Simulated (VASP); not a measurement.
# Ti4Be3Al6Ni3 in VASP: a series of runs

The runs below take Ti4Be3Al6Ni3 through single point, with PBE.

Everything below comes from runs of VASP 6.6.1. Logs are shortened: lines on timing, memory, paths and dates and some standing lists are left out, and cuts for length are marked.

## 1. The cell of the first run

The cell holds a disordered packing, 16 atoms: a = 5.967 Å, b = 6.321 Å, c = 6.092 Å, α = 91.58°, β = 88.30°, γ = 91.60°.

## 2. Single point, PBE

INCAR

```
SYSTEM = Ti4Be3Al6Ni3
  PREC = Accurate
  ENCUT = 400
  EDIFF = 1E-6
  ISMEAR = -1
  SIGMA = 0.05
  LREAL = Auto
  LASPH = .TRUE.
  NELM = 120
  ALGO = Normal
  ISIF = 2
  LWAVE = .FALSE.
  LCHARG = .TRUE.
  GGA = PE
  LELF = .TRUE.
  LVHAR = .TRUE.
  ISYM = -1
  NBANDS = 65
  GGA_COMPAT = .FALSE.
```

KPOINTS

```
explicit points
1
Reciprocal
  0.25000000   0.25000000   0.25000000 1
```

POSCAR

```
Ti4Be3Al6Ni3
1.0
    5.9660070000     -0.0851050000      0.0886860000
   -0.0851050000      6.3201460000     -0.0851570000
    0.0886860000     -0.0851570000      6.0902670000
Al Ti Be Ni
6 4 3 3
Direct
    0.0334075023      0.7903401379      0.4442020715
    0.8311046711      0.1184111322      0.6567337997
    0.1330891928      0.8676693179      0.8996114568
    0.7387848579      0.5424207482      0.6483558192
    0.8239830560      0.5394279890      1.1064806039
    0.4794823968      0.1874149708      0.9152697773
    0.4971856660      0.8631327138      0.5046652937
    0.8094251937      0.0601624596      0.1840059839
    0.2669398835      0.5120389900      0.6825188245
    0.3635364622      0.5829144871      0.1555584762
    0.1127675024      0.2693498176     -0.0282760799
    0.5167963514      0.2718915781      0.4154622236
    0.5851635770      0.8195663662      0.9258868283
    0.2938218555      0.0197224064      0.2234200267
    0.2388524472      0.1337694064      0.6144608329
    0.0318631460      0.3570569991      0.3541887553
```

Potentials or basis: VASP PAW PBE potentials, release 64 (Al, Ti_sv, Be, Ni).

Command:

```bash
> cat potpaw_PBE.64/Al/POTCAR potpaw_PBE.64/Ti_sv/POTCAR potpaw_PBE.64/Be/POTCAR potpaw_PBE.64/Ni/POTCAR > POTCAR
> mpirun -np 1 vasp_std > vasp.out
```

OUTCAR:

```text
SYSTEM = Ti4Be3Al6Ni3
   PREC = Accurate
   ENCUT = 400
   EDIFF = 1E-6
   ISMEAR = -1
   LREAL = Auto
   LASPH = .TRUE.
   NELM = 120
   ISIF = 2
   GGA = PE
   ISYM = -1

 ion  position               nearest neighbor table
   1  0.033  0.790  0.444-  14 2.49   4 2.63  15 2.66   2 2.71   9 2.75   8 2.76  16 2.78   7 2.83
                             5 2.86   3 2.88  10 2.92
   2  0.831  0.118  0.657-  15 2.44   6 2.62  12 2.64  16 2.65   7 2.70   1 2.71  11 2.72   4 2.75
                             3 2.90   8 2.90
   3  0.133  0.868  0.900-  14 2.39  15 2.51  11 2.57   9 2.70  13 2.73  10 2.83   8 2.83   6 2.85
                             1 2.88   2 2.90   5 3.01
   4  0.739  0.542  0.648-  12 2.56  13 2.57   1 2.63   7 2.70  16 2.73   2 2.75   9 2.82   5 2.85
                             6 3.15   5 3.32
   5  0.824  0.539  0.106-  16 2.33  11 2.56  13 2.59  10 2.78   4 2.85   1 2.86   3 3.01   8 3.08
                             6 3.21   4 3.32
   6  0.479  0.187  0.915-  11 2.28  15 2.37  14 2.41  13 2.43   2 2.62   8 2.75   3 2.85   9 2.87
                            10 2.95   4 3.15   5 3.21
   7  0.497  0.863  0.505-  14 2.38  15 2.40  12 2.65   2 2.70   4 2.70   9 2.80   1 2.83  10 2.85

   8  0.809  0.060  0.184-  16 2.49  13 2.54  11 2.55  12 2.59   6 2.75   1 2.76   3 2.83   2 2.90
                            14 2.93   5 3.08
   9  0.267  0.512  0.683-  15 2.42  11 2.51  16 2.63  12 2.65   3 2.70   1 2.75   7 2.80   4 2.82
                             6 2.87
  10  0.364  0.583  0.156-  13 2.42  16 2.69   5 2.78  14 2.82   3 2.83   7 2.85   1 2.92   6 2.95

  11  0.113  0.269  0.972-   6 2.28  16 2.42  15 2.42   9 2.51  14 2.52   8 2.55   5 2.56   3 2.57
                             2 2.72
  12  0.517  0.272  0.415-  15 2.20  14 2.36   4 2.56   8 2.59   2 2.64   9 2.65   7 2.65
  13  0.585  0.820  0.926-  10 2.42   6 2.43   8 2.54   4 2.57   5 2.59   3 2.73
  14  0.294  0.020  0.223-  12 2.36   7 2.38   3 2.39   6 2.41  15 2.48   1 2.49  11 2.52  16 2.76
                            10 2.82   8 2.93
  15  0.239  0.134  0.614-  12 2.20   6 2.37   7 2.40   9 2.42  11 2.42   2 2.44  14 2.48   3 2.51
                            16 2.52   1 2.66
  16  0.032  0.357  0.354-   5 2.33  11 2.42   8 2.49  15 2.52   9 2.63   2 2.65  10 2.69   4 2.73
                            14 2.76   1 2.78

IMPORTANT INFORMATION: All symmetrisations will be switched off!
NOSYMM: (Re-)initialisation of all symmetry stuff for point group C_1.

----------------------------------------------------------------------------------------

                                     Primitive cell

  volume of cell :     229.5040

  direct lattice vectors                    reciprocal lattice vectors
     5.966007000 -0.085105000  0.088686000     0.167683879  0.002225494 -0.002410682
    -0.085105000  6.320146000 -0.085157000     0.002225494  0.158283544  0.002180788
     0.088686000 -0.085157000  6.090267000    -0.002410682  0.002180788  0.164262011

  length of vectors
     5.967273045  6.321292592  6.091507946     0.167715972  0.158314210  0.164294173

  position of ions in fractional coordinates (direct lattice)
     0.033407502  0.790340138  0.444202072
     0.831104671  0.118411132  0.656733800
     0.133089193  0.867669318  0.899611457
     0.738784858  0.542420748  0.648355819
     0.823983056  0.539427989  0.106480604
     0.479482397  0.187414971  0.915269777
[... 8 lines left out ...]
     0.238852447  0.133769406  0.614460833
     0.031863146  0.357056999  0.354188755

  ion indices of the primitive-cell ions
   primitive index   ion index
                 1           1
                 2           2
                 3           3
                 4           4
                 5           5
                 6           6
[... 8 lines left out ...]
                15          15
                16          16

----------------------------------------------------------------------------------------

 KPOINTS: explicit points

Read explicit list of k-points.

 Found      1 k-points:

 Following reciprocal coordinates:
            Coordinates               Weight
  0.250000  0.250000  0.250000      1.000000
   k-points           NKPTS =      1   k-points in BZ     NKDIM =      1   number of bands    NBANDS=     65
   number of dos      NEDOS =    301   number of ions     NIONS =     16
   total plane-waves  NPLWV =  67200
   dimension x,y,z NGX =    40 NGY =   42 NGZ =   40
   dimension x,y,z NGXF=    80 NGYF=   84 NGZF=   80
   ions per type =               6   4   3   3
   NGX,Y,Z   is equivalent  to a cutoff of  11.14, 11.05, 10.92 a.u.
   NGXF,Y,Z  is equivalent  to a cutoff of  22.29, 22.09, 21.83 a.u.
 SYSTEM =  Ti4Be3Al6Ni3
   PREC   = accura    normal or accurate (medium, high low for compatibility)
   ISTART =      0    job   : 0-new  1-cont  2-samecut
   ICHARG =      2    charge: 1-file 2-atom 10-const
   ISPIN  =      1    spin polarized calculation?
   LNONCOLLINEAR =      F non collinear calculations
   LSORBIT =      F    spin-orbit coupling
   LASPH  =      T    aspherical Exc in radial PAW
   ENCUT  =  400.0 eV  29.40 Ry    5.42 a.u.   9.73 10.31  9.93*2*pi/ulx,y,z
   NELM   =    120;   NELMIN=  2; NELMDL= -5     # of ELM steps
   EDIFF  = 0.1E-05   stopping-criterion for ELM
   LREAL  =      T    real-space projection
   EDIFFG = 0.1E-04   stopping-criterion for IOM
   NSW    =      0    number of steps for IOM
   IBRION =     -1    ionic relax: 0-MD 1-quasi-New 2-CG
   NFREE  =      0    steps in history (QN), initial steepest desc. (CG)
   ISIF   =      2    stress and relaxation
   ISYM   =     -1    0-nonsym 1-usesym 2-fastsym
   POTIM  = 0.5000    time-step for ionic-motion
   TEBEG  =    0.0;   TEEND  =   0.0 temperature during run
   PSTRESS=    0.0 pullay stress
   NELECT =     102.0000    total number of electrons
   NUPDOWN=      -1.0000    fix difference up-down
   EMIN   =  10.00;   EMAX   =-10.00  energy-range for DOS
   EFERMI =   0.00;   METHOD = LEGACY
   ISMEAR =    -1;   SIGMA  =   0.05  broadening in eV -4-tet -1-fermi 0-gaus
   EFERMI_NEDOS =   21; number of points for ismear=-14 and -15
   IALGO  =     38    algorithm
   IMIX   =      4    mixing-type and parameters
     AMIX     =   0.40;   BMIX     =  1.00
     AMIX_MAG =   1.60;   BMIX_MAG =  1.00
  volume/ion in A,a.u.               =      14.34        96.80
  Fermi-wavevector in a.u.,A,eV,Ry     =   1.249333  2.360897 21.236413  1.560832
  Thomas-Fermi vector in A             =   2.383378
   LORBIT       =      0    0 simple, 1 ext, 2 COOP (PROOUT), +10 PAW based schemes
   GGA     = PE    functional components
   LHFCALC =     F    Hartree Fock is set to
   AEXX    =    0.0000 exact exchange contribution
   IVDW    =     0    specifies the selected vdW correction
   LEPSILON=     F    determine dielectric tensor
   LRPA    =     F    only Hartree local field effects (RPA)
 non-spin polarized calculation
  energy-cutoff  :      400.00
  volume of cell :      229.50
 maximum number of plane-waves:      4190
 NGX is ok and might be reduce to    40
   NGX = 19   NGY = 21   NGZ = 19

 number of electron     101.9999987 magnetization

 Free energy of the ion-electron system (eV)
  ---------------------------------------------------
  ext. energy  EPLUGINS =         0.00000000
  ---------------------------------------------------
  free energy    TOTEN  =       -84.83579066 eV

  energy without entropy =      -84.75711929  energy(sigma->0) =      -84.79645498

 E-fermi :   7.9001     XC(G=0): -10.9690

 val. band max:        7.8054670223   @ k =   0.2500   0.2500   0.2500
 cond. band min:       7.9952625288   @ k =   0.2500   0.2500   0.2500
 fundamental gap:      0.1897955065
 Fermi energy:         7.9000608100

 k-point     1 :       0.2500    0.2500    0.2500
  band No.  band energies     occupation
      1     -49.1804      2.00000
      2     -49.0150      2.00000
      3     -48.9858      2.00000
      4     -48.8921      2.00000
      5     -25.5273      2.00000
      6     -25.4762      2.00000
[... 55 lines left out ...]
     62       9.5863      0.00000
     63       9.7706      0.00000
 [bands above 63 left out]

------------------------ aborting loop because EDIFF is reached ----------------------------------------

  FORCE on cell =-STRESS in cart. coord.  units (eV):
  Direction    XX          YY          ZZ          XY          YZ          ZX
  --------------------------------------------------------------------------------------
  -------------------------------------------------------------------------------------
  Total       -2.3386873     -4.8434441     -2.9914399     -4.8010643     -4.6652102      1.6939497
  in kB      -16.3264754    -33.8122885    -20.8833692    -33.5164333    -32.5680303     11.8255347
  external PRESSURE =     -23.6740444 kB  Pullay stress =       0.0000000 kB

 VOLUME and BASIS-vectors are now :
 -----------------------------------------------------------------------------
  energy-cutoff  :      400.00
  volume of cell :      229.50
      direct lattice vectors                 reciprocal lattice vectors
     5.966007000 -0.085105000  0.088686000     0.167683879  0.002225494 -0.002410682
    -0.085105000  6.320146000 -0.085157000     0.002225494  0.158283544  0.002180788
     0.088686000 -0.085157000  6.090267000    -0.002410682  0.002180788  0.164262011

 POSITION                                       TOTAL-FORCE (eV/Angst)
 -----------------------------------------------------------------------------------
      0.17144      4.95439      2.64097         0.285372     -0.293189     -0.143952
      5.00654      0.62172      4.06331         0.612678      0.331384      0.469296
      0.79995      5.39586      5.41679        -0.227676      0.024761     -0.235714
      4.41893      3.31009      3.96799         0.507032     -0.428273      0.010905
      4.87942      3.33007      0.67564         0.143673     -0.023374     -0.259123
      2.92582      1.06574      5.60080         0.436155      0.739444      0.031822
[... 8 lines left out ...]
      1.46811      0.77279      3.75202        -1.097011     -0.054214     -0.296202
      0.19112      2.22378      2.12952         0.438045     -0.523273      0.624928
 -----------------------------------------------------------------------------------
    total drift:                               -0.002664     -0.000223      0.001248

  FREE ENERGIE OF THE ION-ELECTRON SYSTEM (eV)
  ---------------------------------------------------
  free  energy   TOTEN  =       -84.8357906627 eV

  energy  without entropy=      -84.7571192932  energy(sigma->0) =      -84.79645498
```

It took 27 s on 1 thread of Intel Xeon 6975P-C (Granite Rapids), shared host; peak memory 0.24 GiB.

Results:

```
Free energy   : -84.8358 eV
Pressure      : -2.4 GPa
Largest force : 1.138 eV/Å
```

Forces in eV/Å, atoms in the order of the input:
```
Al   0.285 -0.293 -0.144
Al   0.613  0.331  0.469
Al  -0.228  0.025 -0.236
Al   0.507 -0.428  0.011
Al   0.144 -0.023 -0.259
Al   0.436  0.739  0.032
Ti  -0.045 -0.156  0.046
Ti  -0.226  0.185 -0.238
Ti   0.212  0.096 -0.047
Ti  -0.530 -0.757  0.440
Be  -0.664 -0.112  0.476
Be   0.097  0.225 -0.274
Be   0.115  0.067 -0.240
Ni  -0.056  0.679 -0.365
Ni  -1.097 -0.054 -0.296
Ni   0.438 -0.523  0.625
```

Stress tensor (GPa, compression positive):
```
-1.63 -3.35  1.18
-3.35 -3.38 -3.26
 1.18 -3.26 -2.09
```

Levels at points of the mesh, in eV from the Fermi level:
```tsv
k point	band 47	band 48	band 49	band 50	band 51	band 52	band 53	band 54	band 55	band 56
(0.25, 0.25, 0.25)	-1.03	-0.77	-0.56	-0.46	-0.09	0.10	0.33	0.49	0.54	0.71
```

Caveat: the atoms stand as in a frame of molecular dynamics. Spin polarisation is off, so any magnetic state and its effect on volume and gap are missing.

(Part 1 of 2 ends here.)
